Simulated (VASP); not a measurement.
Calculation: PBEsol GGA, VASP's PBE PAW potentials (set 64) (plane waves; VASP).

The input files of a VASP run:

INCAR:
```
# general
SYSTEM =InSb
PREC   =Accurate
ENCUT  =520
LREAL  =.FALSE.
LASPH  =.TRUE.

# electronic loop
EDIFF  =1E-7
NELM   =100
ALGO   =Normal
LMAXMIX=4

# smearing
ISMEAR =1
SIGMA  =0.1

# functional
GGA    =PS

# ions
ISIF   =2

# output
LWAVE  =.FALSE.
LCHARG =.FALSE.
```

### KPOINTS
```
K-points
0
G
 10 10 10
```

**POSCAR**
```
InSb
1
    0.0000000000     3.2594405142     3.2594405142
    3.2594405142     0.0000000000     3.2594405142
    3.2594405142     3.2594405142     0.0000000000
In Sb
1 1
Direct
  0.0000000000   0.0000000000   0.0000000000
  0.2500000000   0.2500000000   0.2500000000
```

POTCAR, in this order: In_d Sb (PBE.64 set). Program: vasp_std.

Output of the run:

OSZICAR:
```
       N       E                     dE             d eps       ncg     rms          rms(c)
DAV:   1     0.110866245980E+03    0.11087E+03   -0.80482E+03  1222   0.137E+03
DAV:   2    -0.255224858874E+00   -0.11112E+03   -0.10876E+03  1257   0.307E+02
DAV:   3    -0.763208774866E+01   -0.73769E+01   -0.73256E+01  1572   0.875E+01
DAV:   4    -0.783204562978E+01   -0.19996E+00   -0.19986E+00  1500   0.168E+01
DAV:   5    -0.784097699957E+01   -0.89314E-02   -0.89312E-02  1751   0.292E+00    0.394E+00
DAV:   6    -0.772232823293E+01    0.11865E+00   -0.20513E-01  1674   0.835E+00    0.224E+00
DAV:   7    -0.769999201773E+01    0.22336E-01   -0.74697E-02  1557   0.324E+00    0.616E-01
DAV:   8    -0.769920915473E+01    0.78286E-03   -0.78281E-03  1680   0.122E+00    0.273E-01
DAV:   9    -0.769958678067E+01   -0.37763E-03   -0.73147E-04  1357   0.284E-01    0.703E-02
DAV:  10    -0.769958970407E+01   -0.29234E-05   -0.35194E-05  1667   0.519E-02    0.356E-02
DAV:  11    -0.769961240972E+01   -0.22706E-04   -0.37396E-05  1327   0.546E-02    0.216E-02
DAV:  12    -0.769961290785E+01   -0.49813E-06   -0.10526E-06  1397   0.932E-03    0.563E-03
DAV:  13    -0.769961284491E+01    0.62941E-07   -0.60687E-07  1357   0.751E-03
   1 F= -.76996128E+01 E0= -.76997009E+01  d E =0.264067E-03
```

File OUTCAR:
```
------------------------ aborting loop because EDIFF is reached ----------------------------------------
  FORCE on cell =-STRESS in cart. coord.  units (eV):
  Direction    XX          YY          ZZ          XY          YZ          ZX
  --------------------------------------------------------------------------------------
  Total        0.0078428      0.0078428      0.0078428      0.0000000      0.0000000      0.0000000
  in kB        0.1814357      0.1814357      0.1814357      0.0000000      0.0000000      0.0000000
  external PRESSURE =       0.1814357 kB  Pullay stress =       0.0000000 kB
  volume of cell :       69.26
      direct lattice vectors                 reciprocal lattice vectors
     0.000000000  3.259440514  3.259440514    -0.153400560  0.153400560  0.153400560
     3.259440514  0.000000000  3.259440514     0.153400560 -0.153400560  0.153400560
     3.259440514  3.259440514  0.000000000     0.153400560  0.153400560 -0.153400560
  FREE ENERGIE OF THE ION-ELECTRON SYSTEM (eV)
  ---------------------------------------------------
  free  energy   TOTEN  =        -7.6996128449 eV

  energy  without entropy=       -7.6998769124  energy(sigma->0) =       -7.69970087
```
(Selected blocks of OUTCAR.)

**OUTCAR**
```
 val. band max:        4.6327437974   @ k =   0.1000   0.0000   0.0000

 cond. band min:       4.7697211702   @ k =   0.0000   0.0000   0.0000


 Fermi energy:         4.7517450671

 k-point     1 :       0.0000    0.0000    0.0000
  band No.  band energies     occupation
      1      -9.7321      2.00000
      2      -9.7321      2.00000
      3      -9.7321      2.00000
      4      -9.6505      2.00000
      5      -9.6505      2.00000
      6      -5.8635      2.00000
      7       4.4047      2.00001
      8       4.7697      0.70113
      9       4.7697      0.70113
     10       4.7697      0.70113
     11       7.7030      0.00000
     12       7.7030      0.00000
     13       7.7030      0.00000

 k-point     2 :       0.1000    0.0000    0.0000
  band No.  band energies     occupation
      1      -9.7365      2.00000
      2      -9.7301      2.00000
      3      -9.7301      2.00000
      4      -9.6507      2.00000
      5      -9.6507      2.00000
      6      -5.7745      2.00000
      7       3.2194      2.00000
      8       4.6327      2.07053
      9       4.6327      2.07053
     10       5.5101     -0.00000
     11       7.8884      0.00000
     12       7.8939      0.00000
     13       7.8939      0.00000

 k-point     3 :       0.2000    0.0000    0.0000
  band No.  band energies     occupation
      1      -9.7481      2.00000
      2      -9.7251      2.00000
      3      -9.7250      2.00000
      4      -9.6508      2.00000
      5      -9.6508      2.00000
      6      -5.5178      2.00000
      7       1.8130      2.00000
      8       4.3377      2.00000
      9       4.3377      2.00000
     10       5.6285     -0.00000
     11       8.2744      0.00000
     12       8.2744      0.00000
     13       8.7578      0.00000

 k-point     4 :       0.3000    0.0000    0.0000
  band No.  band energies     occupation
      1      -9.7621      2.00000
      2      -9.7194      2.00000
      3      -9.7194      2.00000
...
```

Unless said otherwise, spin-orbit coupling is left out, though it shifts the bands of the heavy elements here.

The compound is InSb in the zinc blende structure. It was relaxed first. The band edges that VASP prints don't bound a real gap: the threefold level at Γ is partly filled, with the s-like level below it, so PBEsol makes InSb gapless here. Real InSb is a narrow-gap semiconductor.
